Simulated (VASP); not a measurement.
Calculation: vdW-DF-cx, VASP's PBE PAW potentials (set 64) (plane waves; VASP 6.6.1).

The input files of a VASP run:

**INCAR**
```
SYSTEM=Yb
PREC=Accurate; ENCUT=520; LREAL=.FALSE.
LASPH=.TRUE.
EDIFF=1E-6; NELM=100; ALGO=Normal
LMAXMIX=6
ISMEAR=1; SIGMA=0.1
GGA=CX; LUSE_VDW=.TRUE.; AGGAC=0.0
IBRION=2; NSW=60; ISIF=3
EDIFFG=-0.01
LWAVE=.FALSE.; LCHARG=.FALSE.
```

**KPOINTS**
```
kpoints
0
gamma
11 11 11
0 0 0
```

**POSCAR**
```
Yb
1.0
  0.0000000000   2.6429828537   2.6429828537
  2.6429828537   0.0000000000   2.6429828537
  2.6429828537   2.6429828537   0.0000000000
Yb
1
direct
  1.0000000000   0.0000000000   0.0000000000
```

POTCAR, in this order: Yb_2 (PBE.64 set). Program: vasp_std.

The potential is for divalent Yb: its filled, non-magnetic 4f shell is frozen in the core, so the 4f levels are missing from the bands.

### Question
Estimate the energy per atom (σ→0).

### Answer

```json
{
  "energy per atom (σ→0)": "0.847 eV/atom"
}
```

**OSZICAR**
```
...
DAV:   4     0.864970635626E+00   -0.56034E-04   -0.56036E-04  1216   0.163E-01
DAV:   5     0.864970538685E+00   -0.96941E-07   -0.97034E-07  1192   0.501E-03    0.820E+00
DAV:   6     0.853747370882E+00   -0.11223E-01   -0.10911E-03  1112   0.299E-01    0.493E+00
DAV:   7     0.847251059427E+00   -0.64963E-02   -0.26967E-03  1088   0.494E-01    0.533E-02
DAV:   8     0.847219896109E+00   -0.31163E-04   -0.56029E-05   968   0.733E-02    0.137E-02
DAV:   9     0.847215447541E+00   -0.44486E-05   -0.73533E-06  1176   0.256E-02    0.311E-03
DAV:  10     0.847215923260E+00    0.47572E-06   -0.17978E-06   968   0.109E-02
   1 F= 0.84721592E+00 E0= 0.84690012E+00  d E =0.847216E+00
```

The compound is Yb in the fcc structure. It was relaxed first, which changed the volume by -10 %. The start is the result of an earlier pass. The total energy is not a cohesive energy, so its positive sign doesn't mean that the crystal is unbound.
